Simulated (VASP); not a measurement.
Level of theory: PBE GGA, VASP's PBE PAW potentials (set 64) (plane waves; VASP 6.6.1).

VASP input:

### POSCAR
```
ZrB2
1
    1.5846316266    -2.7446629582     0.0000000000
    1.5846316266     2.7446629582    -0.0000000000
   -0.0000000000    -0.0000000000     3.5469256300
Zr B
1 2
Direct
 -0.0078882687   0.9921117313   0.0000000000
  0.3333330000   0.6666670000   0.5000000000
  0.6666670000   0.3333330000   0.5000000000
```

### KPOINTS
```
kpoints
0
Gamma
10 10 8
```

INCAR:
```
ALGO = Normal
EDIFF = 1E-7
ENCUT = 600
GGA = PE
ISIF = 2
ISMEAR = 1
LASPH = .TRUE.
LCHARG = .FALSE.
LMAXMIX = 4
LREAL = .FALSE.
LWAVE = .FALSE.
NELM = 100
PREC = Accurate
SIGMA = 0.1
SYSTEM = ZrB2
```

POTCAR, in this order: Zr_sv B (PBE.64 set). Program: vasp_std.

Estimate the energy per atom (σ→0), largest force, band gap (on the k-mesh).

```yaml
energy per atom (σ→0): -8.324 eV/atom
band gap (on the k-mesh): none (metal, semimetal or under 0.01 eV)
largest_force: 0.324 eV/Å
```

File OSZICAR:
```
...
DAV:   7    -0.249744795870E+02    0.30564E-01   -0.88746E-01  6143   0.620E+00    0.308E+00
DAV:   8    -0.249756344437E+02   -0.11549E-02   -0.96266E-02  4835   0.290E+00    0.782E-01
DAV:   9    -0.249728518594E+02    0.27826E-02   -0.16665E-02  5165   0.107E+00    0.143E-01
DAV:  10    -0.249728210819E+02    0.30777E-04   -0.86498E-04  5233   0.274E-01    0.426E-02
DAV:  11    -0.249728346053E+02   -0.13523E-04   -0.31453E-05  5435   0.681E-02    0.127E-02
DAV:  12    -0.249728344493E+02    0.15599E-06   -0.18362E-06  5376   0.140E-02    0.375E-03
DAV:  13    -0.249728344585E+02   -0.91495E-08   -0.25169E-07  4542   0.440E-03
   1 F= -.24972834E+02 E0= -.24972758E+02  d E =-.230435E-03
```

The compound is ZrB2 in the AlB2 type structure. This cell was strained or had an atom moved on purpose.
